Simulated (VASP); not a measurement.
Calculation: PBE GGA, VASP's PBE PAW potentials (set 64) (plane waves; VASP 6.6.1).

A VASP calculation is set up with these files.

**INCAR**
```
# general
SYSTEM =Sr(211) slab
PREC   =Normal
ENCUT  =400
LREAL  =F
LASPH  =T

# electronic loop
EDIFF  =1E-6
NELM   =100
NELMIN =4
ALGO   =Normal
LMAXMIX=4

# smearing
ISMEAR =1
SIGMA  =0.1

# functional
GGA    =PE

# output
LWAVE  =F
LCHARG =F
LORBIT =11
LVHAR  =T

# other
LDIPOL =T
IDIPOL =3
DIPOL  =0.5 0.5 0.5
```

KPOINTS:
```
Automatic
0
gamma
 3 7 1
```

**POSCAR**
```
Sr(211) slab
1.0
 10.4258731160   0.0000000000   0.0000000000
  0.0000000000   4.2563446125   0.0000000000
  0.0000000000   0.0000000000  29.5948569502
Sr
12
Direct
  0.6622506426   0.2500000000   0.2739516286
  0.9978245892   0.7500000000   0.3129884910
  0.3354603074   0.2500000000   0.3549613947
  0.6680498974   0.7500000000   0.3947293792
  0.0016122649   0.2500000000   0.4366566453
  0.3337456286   0.7500000000   0.4799519943
  0.6662543714   0.2500000000   0.5200480057
  0.9983877351   0.7500000000   0.5633433547
  0.3319501026   0.2500000000   0.6052706208
  0.6645396926   0.7500000000   0.6450386053
  0.0021754108   0.2500000000   0.6870115090
  0.3377493574   0.7500000000   0.7260483714
```

POTCAR, in this order: Sr_sv (PBE.64 set). Program: vasp_std. Read from the step before: WAVECAR.

The run wrote:

OUTCAR:
```
 ion  position               nearest neighbor table
   1  0.662  0.250  0.274-   4 4.16   4 4.16   3 4.17   2 4.25   2 4.25
   2  0.998  0.750  0.313-   4 4.20   5 4.23   5 4.23   1 4.25   1 4.25   3 4.30   3 4.30
   3  0.335  0.250  0.355-   1 4.17   4 4.24   4 4.24   5 4.24   6 4.27   6 4.27   2 4.30   2 4.30
  LATTYP: Found a simple orthorhombic cell.
 ALAT       =     4.2563446125
 B/A-ratio  =     2.4494898945
 C/A-ratio  =     6.9531157941
 Subroutine PRICEL returns:
 Original cell was already a primitive cell.
 Subroutine GETGRP returns: Found  4 space group operations
The static configuration has the point symmetry S_2 .
 The point group associated with its full space group is C_2h.
The dynamic configuration has the point symmetry S_2 .
 Subroutine INISYM returns: Found  4 space group operations
 Subroutine IBZKPT returns following result:
 Found      8 irreducible k-points:

 Following reciprocal coordinates:
            Coordinates               Weight
  0.000000  0.000000  0.000000      1.000000
  0.333333  0.000000  0.000000      2.000000
  0.000000  0.142857  0.000000      2.000000
  0.333333  0.142857  0.000000      4.000000
  0.000000  0.285714  0.000000      2.000000
...
```

### OSZICAR
```
       N       E                     dE             d eps       ncg     rms          rms(c)
DAV:   1    -0.174615995315E+02   -0.17462E+02   -0.38928E-03  1496   0.952E-02    0.353E-01
DAV:   2    -0.174622616639E+02   -0.66213E-03   -0.18398E-02  1456   0.202E-01    0.584E-01
DAV:   3    -0.174606222429E+02    0.16394E-02   -0.44923E-03  1296   0.108E-01    0.125E-01
DAV:   4    -0.174606221455E+02    0.97403E-07   -0.31661E-04  1456   0.211E-02    0.623E-02
DAV:   5    -0.174606166744E+02    0.54712E-05   -0.31277E-05  1112   0.687E-03    0.296E-02
DAV:   6    -0.174606163187E+02    0.35561E-06   -0.57586E-06  1112   0.332E-03
   1 F= -.17460616E+02 E0= -.17460395E+02  d E =-.664520E-03
```

OUTCAR:
```
------------------------ aborting loop because EDIFF is reached ----------------------------------------
  FORCE on cell =-STRESS in cart. coord.  units (eV):
  Direction    XX          YY          ZZ          XY          YZ          ZX
  --------------------------------------------------------------------------------------
  Total       -0.3544420     -0.3781268     -0.3718112      0.0000000      0.0000000      0.3548001
  in kB       -0.4324047     -0.4612991     -0.4535943      0.0000000      0.0000000      0.4328414
  external PRESSURE =      -0.4490993 kB  Pullay stress =       0.0000000 kB
  volume of cell :     1313.30
      direct lattice vectors                 reciprocal lattice vectors
    10.425873116  0.000000000  0.000000000     0.095915228  0.000000000  0.000000000
     0.000000000  4.256344613  0.000000000     0.000000000  0.234943382  0.000000000
     0.000000000  0.000000000 29.594856950     0.000000000  0.000000000  0.033789655
 POSITION                                       TOTAL-FORCE (eV/Angst)
 -----------------------------------------------------------------------------------
      6.90454      1.06409      8.10756        -0.018635     -0.000000      0.005900
     10.40319      3.19226      9.26285        -0.003331     -0.000000     -0.013218
      3.49747      1.06409     10.50503        -0.008609     -0.000000      0.024548
      6.96500      3.19226     11.68196        -0.004035     -0.000000      0.015735
      0.01681      1.06409     12.92279         0.010368      0.000000      0.010936
      3.47959      3.19226     14.20411        -0.007409     -0.000000      0.002253
      6.94628      1.06409     15.39075         0.007409     -0.000000     -0.002253
     10.40906      3.19226     16.67207        -0.010368     -0.000000     -0.010936
      3.46087      1.06409     17.91290         0.004035     -0.000000     -0.015735
      6.92841      3.19226     19.08983         0.008609     -0.000000     -0.024548
      0.02268      1.06409     20.33201         0.003331     -0.000000      0.013218
      3.52133      3.19226     21.48730         0.018635      0.000000     -0.005900
 -----------------------------------------------------------------------------------
    total drift:                                0.000000      0.000000      0.000000
  FREE ENERGIE OF THE ION-ELECTRON SYSTEM (eV)
  ---------------------------------------------------
  free  energy   TOTEN  =       -17.4606163187 eV

  energy  without entropy=      -17.4599517986  energy(sigma->0) =      -17.46039481

 total charge

# of ion       s       p       d       tot
------------------------------------------
    1        2.079   5.689   0.105   7.873
    2        2.073   5.696   0.116   7.885
    3        2.068   5.702   0.123   7.893
    4        2.065   5.707   0.138   7.910
    5        2.065   5.708   0.131   7.903
    6        2.065   5.706   0.134   7.905
    7        2.065   5.706   0.134   7.905
    8        2.065   5.708   0.131   7.903
    9        2.065   5.707   0.138   7.910
   10        2.068   5.702   0.123   7.893
   11        2.073   5.696   0.116   7.885
   12        2.079   5.689   0.105   7.873
--------------------------------------------------
tot         24.828  68.416   1.494  94.739
```
(Selected blocks of OUTCAR.)

The cell is a thin slab with vacuum, built from Sr (fcc): (211) face.
